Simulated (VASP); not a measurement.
# ReTc3 (Pm-3m) in VASP: further runs

Runs on ReTc3. Level: r2SCAN. Tasks: single point.

Program: VASP 6.6.1. These are calculated values, not measurements. Logs are shortened: lines on timing, memory, paths and dates and some standing lists are left out, and cuts for length are marked.

## (1) The cell of the first run

Symmetry: Pm-3m, No. 221, cubic system. Conventional cell: a = 3.867 Å, b = 3.867 Å, c = 3.867 Å, α = 90.00°, β = 90.00°, γ = 90.00°. Within 3.6 Å of Tc (site symmetry 4/mmm) lie 8 Tc at 2.73 Å and 4 Re at 2.73 Å. Re (site symmetry m-3m) has 12 Tc at 2.73 Å within 3.6 Å.

## (2) Single point, r2SCAN

POSCAR

```
ReTc3
1.0
    3.8673612560      0.0000000000      0.0000000000
    0.0000000000      3.8673612560      0.0000000000
    0.0000000000      0.0000000000      3.8673612560
Tc Re
3 1
Direct
    0.0000000000      0.0000000000      0.0000000000
    0.0000000000      0.5000000000      0.5000000000
    0.5000000000      0.0000000000      0.5000000000
    0.5000000000      0.5000000000      0.0000000000
```

INCAR.step1

```
SYSTEM = ReTc3
PREC = Accurate ; ENCUT = 520
ISMEAR = 0 ; SIGMA = 0.05
LREAL = .FALSE. ; LASPH = .TRUE.
NELM = 60 ; NBANDS = 31
GGA = PE ; ALGO = Normal
EDIFF = 1E-4 ; LWAVE = .TRUE.
LCHARG = .FALSE.
```

INCAR.step2

```
SYSTEM = ReTc3
PREC = Accurate ; ENCUT = 520
EDIFF = 1E-6 ; ISMEAR = 0
SIGMA = 0.05 ; LREAL = .FALSE.
LASPH = .TRUE. ; NELM = 60
ALGO = Normal ; ISIF = 2
LWAVE = .FALSE. ; LCHARG = .TRUE.
METAGGA = R2SCAN ; LMIXTAU = .TRUE.
LELF = .TRUE. ; LVHAR = .TRUE.
NBANDS = 31 ; ISTART = 1
```

KPOINTS

```
regular mesh
0
G
  5 5 5
  0 0 0
```

Potentials or basis: VASP PAW PBE potentials, release 64 (Tc_pv, Re).

Command:

```console
> cat potpaw_PBE.64/Tc_pv/POTCAR potpaw_PBE.64/Re/POTCAR > POTCAR
> cp INCAR.step1 INCAR
> mpirun -np 1 vasp_std > vasp.out
> cp INCAR.step2 INCAR
> mpirun -np 1 vasp_std > vasp.out
```

OUTCAR:

```text
SYSTEM = ReTc3
   PREC = Accurate
   ENCUT = 520
   EDIFF = 1E-6
   ISMEAR = 0
   LREAL = .FALSE.
   LASPH = .TRUE.
   NELM = 60
   ISIF = 2
   METAGGA = R2SCAN
   ISTART = 1

 ion  position               nearest neighbor table
   1  0.000  0.000  0.000-   2 2.73   3 2.73   4 2.73   2 2.73   3 2.73   2 2.73   4 2.73   2 2.73
                             3 2.73   4 2.73   3 2.73   4 2.73
   2  0.000  0.500  0.500-   1 2.73   3 2.73   4 2.73   1 2.73   4 2.73   1 2.73   3 2.73   1 2.73
                             3 2.73   4 2.73   4 2.73   3 2.73
   3  0.500  0.000  0.500-   1 2.73   2 2.73   4 2.73   1 2.73   4 2.73   2 2.73   4 2.73   4 2.73
                             1 2.73   2 2.73   1 2.73   2 2.73
   4  0.500  0.500  0.000-   1 2.73   2 2.73   3 2.73   2 2.73   3 2.73   1 2.73   3 2.73   3 2.73
                             1 2.73   2 2.73   2 2.73   1 2.73

  LATTYP: Found a simple cubic cell.
 ALAT       =     3.8673612560

  Lattice vectors:

 A1 = (   3.8673612560,   0.0000000000,   0.0000000000)
 A2 = (   0.0000000000,   3.8673612560,   0.0000000000)
 A3 = (   0.0000000000,   0.0000000000,   3.8673612560)

Analysis of symmetry for initial positions (statically):
=====================================================================
 Subroutine PRICEL returns:
 Original cell was already a primitive cell.

 Routine SETGRP: Setting up the symmetry group for a
 simple cubic supercell.

 Subroutine GETGRP returns: Found 48 space group operations
 (whereof 16 operations were pure point group operations)
 out of a pool of 48 trial point group operations.

The static configuration has the point symmetry D_4h.
 The point group associated with its full space group is O_h .

Analysis of symmetry for dynamics (positions and initial velocities):
=====================================================================
 Subroutine PRICEL returns:
 Original cell was already a primitive cell.

 Routine SETGRP: Setting up the symmetry group for a
 simple cubic supercell.

 Subroutine GETGRP returns: Found 48 space group operations
 (whereof 16 operations were pure point group operations)
 out of a pool of 48 trial point group operations.

The dynamic configuration has the point symmetry D_4h.
 The point group associated with its full space group is O_h .

 Subroutine INISYM returns: Found 48 space group operations
 (whereof 16 operations are pure point group operations),
 and found     1 'primitive' translations

----------------------------------------------------------------------------------------

                                     Primitive cell

  volume of cell :      57.8421

  direct lattice vectors                    reciprocal lattice vectors
     3.867361256  0.000000000  0.000000000     0.258574241  0.000000000  0.000000000
     0.000000000  3.867361256  0.000000000     0.000000000  0.258574241  0.000000000
     0.000000000  0.000000000  3.867361256     0.000000000  0.000000000  0.258574241

  length of vectors
     3.867361256  3.867361256  3.867361256     0.258574241  0.258574241  0.258574241

  position of ions in fractional coordinates (direct lattice)
     0.000000000  0.000000000  0.000000000
     0.000000000  0.500000000  0.500000000
     0.500000000  0.000000000  0.500000000
     0.500000000  0.500000000  0.000000000

  ion indices of the primitive-cell ions
   primitive index   ion index
                 1           1
                 2           2
                 3           3
                 4           4

----------------------------------------------------------------------------------------

 KPOINTS: regular mesh

Automatic generation of k-mesh.
 Grid dimensions read from file:
 generate k-points for:    5    5    5

 Generating k-lattice:

  Cartesian coordinates                     Fractional coordinates (reciprocal lattice)
     0.051714848  0.000000000  0.000000000     0.200000000  0.000000000  0.000000000
     0.000000000  0.051714848  0.000000000     0.000000000  0.200000000  0.000000000
     0.000000000  0.000000000  0.051714848     0.000000000  0.000000000  0.200000000

  Length of vectors
     0.051714848  0.051714848  0.051714848

  Shift w.r.t. Gamma in fractional coordinates (k-lattice)
     0.000000000  0.000000000  0.000000000

 Subroutine IBZKPT returns following result:
 ===========================================

 Found     10 irreducible k-points:

 Following reciprocal coordinates:
            Coordinates               Weight
  0.000000  0.000000  0.000000      1.000000
  0.200000  0.000000  0.000000      6.000000
  0.400000  0.000000  0.000000      6.000000
  0.200000  0.200000  0.000000     12.000000
  0.400000  0.200000  0.000000     24.000000
  0.400000  0.400000  0.000000     12.000000
  0.200000  0.200000  0.200000      8.000000
  0.400000  0.200000  0.200000     24.000000
  0.400000  0.400000  0.200000     24.000000
  0.400000  0.400000  0.400000      8.000000
   k-points           NKPTS =     10   k-points in BZ     NKDIM =     10   number of bands    NBANDS=     31
   number of dos      NEDOS =    301   number of ions     NIONS =      4
   total plane-waves  NPLWV =  27000
   dimension x,y,z NGX =    30 NGY =   30 NGZ =   30
   dimension x,y,z NGXF=    60 NGYF=   60 NGZF=   60
   ions per type =               3   1
   NGX,Y,Z   is equivalent  to a cutoff of  12.90, 12.90, 12.90 a.u.
   NGXF,Y,Z  is equivalent  to a cutoff of  25.79, 25.79, 25.79 a.u.
 SYSTEM =  ReTc3
   PREC   = accura    normal or accurate (medium, high low for compatibility)
   ISTART =      1    job   : 0-new  1-cont  2-samecut
   ICHARG =      0    charge: 1-file 2-atom 10-const
   ISPIN  =      1    spin polarized calculation?
   LNONCOLLINEAR =      F non collinear calculations
   LSORBIT =      F    spin-orbit coupling
   LASPH  =      T    aspherical Exc in radial PAW
   ENCUT  =  520.0 eV  38.22 Ry    6.18 a.u.   7.19  7.19  7.19*2*pi/ulx,y,z
   NELM   =     60;   NELMIN=  2; NELMDL=  0     # of ELM steps
   EDIFF  = 0.1E-05   stopping-criterion for ELM
   LREAL  =      F    real-space projection
   EDIFFG = 0.1E-04   stopping-criterion for IOM
   NSW    =      0    number of steps for IOM
   IBRION =     -1    ionic relax: 0-MD 1-quasi-New 2-CG
   NFREE  =      0    steps in history (QN), initial steepest desc. (CG)
   ISIF   =      2    stress and relaxation
   ISYM   =      2    0-nonsym 1-usesym 2-fastsym
   POTIM  = 0.5000    time-step for ionic-motion
   TEBEG  =    0.0;   TEEND  =   0.0 temperature during run
   PSTRESS=    0.0 pullay stress
   NELECT =      46.0000    total number of electrons
   NUPDOWN=      -1.0000    fix difference up-down
   EMIN   =  10.00;   EMAX   =-10.00  energy-range for DOS
   EFERMI =   0.00;   METHOD = LEGACY
   ISMEAR =     0;   SIGMA  =   0.05  broadening in eV -4-tet -1-fermi 0-gaus
   EFERMI_NEDOS =   21; number of points for ismear=-14 and -15
   IALGO  =     38    algorithm
   IMIX   =      4    mixing-type and parameters
     AMIX     =   0.40;   BMIX     =  1.00
     AMIX_MAG =   1.60;   BMIX_MAG =  1.00
  volume/ion in A,a.u.               =      14.46        97.58
  Fermi-wavevector in a.u.,A,eV,Ry     =   1.516745  2.866233 31.300431  2.300517
  Thomas-Fermi vector in A             =   2.626094
   LORBIT       =      0    0 simple, 1 ext, 2 COOP (PROOUT), +10 PAW based schemes
   METAGGA = R2SCAN    functional components
   LHFCALC =     F    Hartree Fock is set to
   AEXX    =    0.0000 exact exchange contribution
   IVDW    =     0    specifies the selected vdW correction
   LEPSILON=     F    determine dielectric tensor
   LRPA    =     F    only Hartree local field effects (RPA)
 non-spin polarized calculation
 Gauss-broadening in eV      SIGMA  =   0.05
  energy-cutoff  :      520.00
  volume of cell :       57.84
 maximum number of plane-waves:      1562
 NGX is ok and might be reduce to    30
   NGX = 15   NGY = 15   NGZ = 15

 number of electron      45.9999996 magnetization

 Free energy of the ion-electron system (eV)
  ---------------------------------------------------
  ext. energy  EPLUGINS =         0.00000000
  ---------------------------------------------------
  free energy    TOTEN  =      -130.04444278 eV

  energy without entropy =     -130.03872574  energy(sigma->0) =     -130.04158426

 E-fermi :  11.4612     XC(G=0): -15.0819

 val. band max:       11.3729348636   @ k =   0.4000   0.4000   0.4000
 cond. band min:      11.4658311832   @ k =   0.4000   0.4000   0.0000
 fundamental gap:      0.0928963195
 Fermi energy:        11.4611886085

 k-point     1 :       0.0000    0.0000    0.0000
  band No.  band energies     occupation
      1     -29.2079      2.00000
      2     -29.2079      2.00000
      3     -29.2079      2.00000
      4     -28.6588      2.00000
      5     -28.6588      2.00000
      6     -28.6588      2.00000
[... 23 lines left out ...]
     30      15.1690      0.00000
     31      15.5973      0.00000

 k-point     2 :       0.2000    0.0000    0.0000
  band No.  band energies     occupation
      1     -29.1633      2.00000
      2     -29.1633      2.00000
      3     -29.1360      2.00000
      4     -28.6766      2.00000
      5     -28.6766      2.00000
      6     -28.6665      2.00000
[... 23 lines left out ...]
     30      14.9571      0.00000
     31      15.5959      0.00000

 k-point     3 :       0.4000    0.0000    0.0000
  band No.  band energies     occupation
      1     -29.0716      2.00000
      2     -29.0716      2.00000
      3     -28.9401      2.00000
      4     -28.7249      2.00000
      5     -28.7249      2.00000
      6     -28.6788      2.00000
[... 23 lines left out ...]
     30      14.9606      0.00000
     31      15.5950      0.00000

 k-point     4 :       0.2000    0.2000    0.0000
  band No.  band energies     occupation
      1     -29.1961      2.00000
      2     -29.1163      2.00000
      3     -29.0115      2.00000
      4     -28.7734      2.00000
      5     -28.6891      2.00000
      6     -28.6003      2.00000
[... 159 lines left out ...]
     30      14.5802      0.00000
     31      14.6613      0.00000

 k-point     9 :       0.4000    0.4000    0.2000
  band No.  band energies     occupation
      1     -29.2975      2.00000
      2     -29.1034      2.00000
      3     -28.9640      2.00000
      4     -28.9495      2.00000
      5     -28.6434      2.00000
      6     -28.5495      2.00000
[... 23 lines left out ...]
     30      14.7445      0.00000
     31      16.4129      0.00000

 k-point    10 :       0.4000    0.4000    0.4000
  band No.  band energies     occupation
      1     -29.4431      2.00000
      2     -29.1005      2.00000
      3     -29.0901      2.00000
      4     -29.0901      2.00000
      5     -28.4322      2.00000
      6     -28.4322      2.00000
[... 23 lines left out ...]
     30      14.8488      0.00000
     31      15.7915      0.00000

------------------------ aborting loop because EDIFF is reached ----------------------------------------

  FORCE on cell =-STRESS in cart. coord.  units (eV):
  Direction    XX          YY          ZZ          XY          YZ          ZX
  --------------------------------------------------------------------------------------
  -------------------------------------------------------------------------------------
  Total        0.1387450      0.1387450      0.1387450      0.0000000      0.0000000      0.0000000
  in kB        3.8431187      3.8431187      3.8431187      0.0000000      0.0000000      0.0000000
  external PRESSURE =       3.8431187 kB  Pullay stress =       0.0000000 kB

 VOLUME and BASIS-vectors are now :
 -----------------------------------------------------------------------------
  energy-cutoff  :      520.00
  volume of cell :       57.84
      direct lattice vectors                 reciprocal lattice vectors
     3.867361256  0.000000000  0.000000000     0.258574241  0.000000000  0.000000000
     0.000000000  3.867361256  0.000000000     0.000000000  0.258574241  0.000000000
     0.000000000  0.000000000  3.867361256     0.000000000  0.000000000  0.258574241

 POSITION                                       TOTAL-FORCE (eV/Angst)
 -----------------------------------------------------------------------------------
      0.00000      0.00000      0.00000         0.000000      0.000000      0.000000
      0.00000      1.93368      1.93368         0.000000      0.000000      0.000000
      1.93368      0.00000      1.93368         0.000000      0.000000      0.000000
      1.93368      1.93368      0.00000         0.000000      0.000000      0.000000
 -----------------------------------------------------------------------------------
    total drift:                                0.000000      0.000000     -0.000000

  FREE ENERGIE OF THE ION-ELECTRON SYSTEM (eV)
  ---------------------------------------------------
  free  energy   TOTEN  =      -130.0444427821 eV

  energy  without entropy=     -130.0387257373  energy(sigma->0) =     -130.04158426
```

It took 67 s on 1 thread of AMD EPYC 7R13 (Zen 3), shared host; peak memory 0.15 GiB.

What came out:

* Free energy: -130.0444 eV
* Pressure: 0.4 GPa
* Band gap on the k mesh: zero (bands 23 and 24 overlap by 4.22 eV)

Caveat: the PAW data sets were made with another functional, which shifts forces and pressure a little; spin-orbit coupling is left out, which moves the levels of the heavy elements.

## (3) Single point, r2SCAN

POSCAR is that of step 2.

INCAR.step1

```
PREC = Accurate ; ENCUT = 520
ISMEAR = 0 ; SIGMA = 0.05
LREAL = F ; LASPH = T
NELM = 60 ; NBANDS = 31
GGA = PE ; ALGO = Normal
EDIFF = 1E-4 ; LWAVE = T
LCHARG = F
```

INCAR.step2

```
PREC = Accurate ; ENCUT = 520
EDIFF = 1E-6 ; ISMEAR = 0
SIGMA = 0.05 ; LREAL = F
LASPH = T ; NELM = 60
ALGO = Normal ; ISIF = 2
LWAVE = F ; LCHARG = F
METAGGA = R2SCAN ; LMIXTAU = T
NBANDS = 31 ; ISTART = 1
```

KPOINTS

```
Automatic mesh
0
Gamma
  5 5 5
```

Potentials or basis: VASP PAW PBE potentials, release 64 (Tc_pv, Re).

Command:

```console
> cat potpaw_PBE.64/Tc_pv/POTCAR potpaw_PBE.64/Re/POTCAR > POTCAR
> cp INCAR.step1 INCAR
> mpirun -np 1 vasp_std > vasp.out
> cp INCAR.step2 INCAR
> mpirun -np 1 vasp_std > vasp.out
```

Wall time 64 s (1 thread of AMD EPYC 7R13 (Zen 3), shared host); peak memory 0.15 GiB.

It converged, with:

* Free energy: -130.0444 eV
* Pressure: 0.4 GPa
* Band gap on the k mesh: zero (bands 23 and 24 overlap by 4.22 eV)

Levels at points of the mesh, in eV from the Fermi level:
| k point | band 18 | band 19 | band 20 | band 21 | band 22 | band 23 | band 24 | band 25 | band 26 | band 27 |
| --- | --- | --- | --- | --- | --- | --- | --- | --- | --- | --- |
| (0.00, 0.00, 0.00) | -1.92 | -1.92 | 1.03 | 1.03 | 2.95 | 3.40 | 3.40 | 3.49 | 3.49 | 3.49 |

Caveat: the PAW data sets were made with another functional, which shifts forces and pressure a little; spin-orbit coupling is left out, which moves the levels of the heavy elements.

The gap in the log of VASP goes by the Fermi energy; the results here count the filled bands.